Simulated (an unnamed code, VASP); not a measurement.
## One calculation of WSeS, two programs

```
S W Se
1.0
     3.23018    0.00000    0.00000
    -1.61509    2.79742    0.00000
     0.00000    0.00000   25.98000
S W Se
1 1 1
Direct
  0.66667 0.33333 0.29987
  0.33333 0.66667 0.35845
  0.66667 0.33333 0.42345
```

Alike in both runs: task single point; functional PBEsol; dispersion D3(BJ); k mesh 12 × 12 × 1; occupations gaussian, width 0.04 eV; no spin polarisation.

```csv
,VASP,unnamed code
version,VASP 6.6.1,unnamed code
potentials or method,"VASP PAW PBE potentials, release 64 (S, W_sv, Se)","scalar-relativistic, plane waves, PAW"
plane-wave cutoff (eV),520,420
valence electrons in the cell,26,36
```

```csv
,VASP,unnamed code,unnamed code less VASP
gap on the k mesh at the Fermi level (eV),1.72,1.72,0.000
least direct gap on the mesh (eV),1.72,1.72,0.000
rms of the force components (eV/Å),0.068,0.043,-0.0248
```

Atom by atom the forces differ by 0.026 eV/Å (rms over components). The two sets of potentials don't hold the same shells in valence. The unnamed code warned: «xc_potential_rough_in_thin_density».

Caveats: the PAW data sets were made with another functional, which shifts forces and pressure a little (VASP); spin-orbit coupling is left out, which moves the levels of the heavy elements. A hybrid or GW would open this gap; PBEsol tends to underestimate it.

Run times:

- unnamed code: 3.8 s of wall time on 2 threads of an Intel Xeon 6975P-C (Granite Rapids), started by `dft run input.yaml --threads 2 --pin off --max-ram 5120MiB --backend cpu --events-out ev --progress --plain --runs-dir out`.

Each time is that of a single run on a shared host, so it is rough. A time includes anything else that the run computed. The unnamed code was a development build.
